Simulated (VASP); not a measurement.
Input of a VASP 6.6.1 run:

File INCAR:

```
SYSTEM = Ga2SnO
ALGO     = Fast           ! electronic algorithm
EDIFF    = 1E-4           ! SCF threshold, eV
EDIFFG   = -0.08          ! ionic threshold
ENCUT    = 520            ! plane-wave cutoff, eV
GGA      = PE             ! functional
IBRION   = 2              ! ionic algorithm
ISIF     = 3              ! what is computed and relaxed
ISMEAR   = 0              ! smearing method
LASPH    = .TRUE.         ! aspherical terms in the spheres
LCHARG   = .FALSE.        ! write CHGCAR
LREAL    = .FALSE.        ! projectors in reciprocal space
LWAVE    = .FALSE.        ! write WAVECAR
NELM     = 60             ! most SCF steps
NSW      = 24             ! ionic steps
PREC     = Normal         ! precision mode
SIGMA    = 0.15           ! smearing width, eV
```

KPOINTS

```
k-points
0
G
  5 5 3
  0 0 0
```

Contents of POSCAR:

```
Ga2SnO
1.0
    3.4618647900      0.0000000000      0.0000000000
   -1.7309323900      2.9980628500      0.0000000000
    0.0000000000      0.0000000000      6.2172279600
Ga Sn O
2 1 1
Direct
    0.6666666700      0.3333333300      0.7629314700
    0.3333333300      0.6666666700      0.2370685300
    0.0000000000      0.0000000000      0.0000000000
    0.0000000000      0.0000000000      0.5000000000
```

Potentials or basis: VASP PAW PBE potentials, release 64 (Ga_d, Sn_d, O).

Launch:

```bash
$ cat potpaw_PBE.64/Ga_d/POTCAR potpaw_PBE.64/Sn_d/POTCAR potpaw_PBE.64/O/POTCAR > POTCAR
$ mpirun -np 1 vasp_std > vasp.out
```

What does it give for the relaxed cell?

a = 3.188 Å, b = 3.188 Å, c = 7.959 Å, α = 90.00°, β = 90.00°, γ = 120.00°.

Estimate the band gap on the k mesh.

none (metal or under the smearing width).

Forces in eV/Å, atoms in the order of the input:
```
Ga   0.000  0.000 -0.031
Ga   0.000  0.000  0.031
Sn   0.000  0.000  0.000
O    0.000  0.000  0.000
```

Caveat: the k mesh is coarse (spacing up to 0.42 Å⁻¹), so the values aren't converged; the relaxation stopped at a loose force limit of 0.08 eV/Å, so its end isn't a converged minimum.

The PBE cell relaxation behind this (4 atoms in its input) took 2.4 min of wall time on one MPI rank of Intel Xeon Platinum 8259CL (Skylake/Cascade Lake). The host was shared with other jobs, which can slow a run.
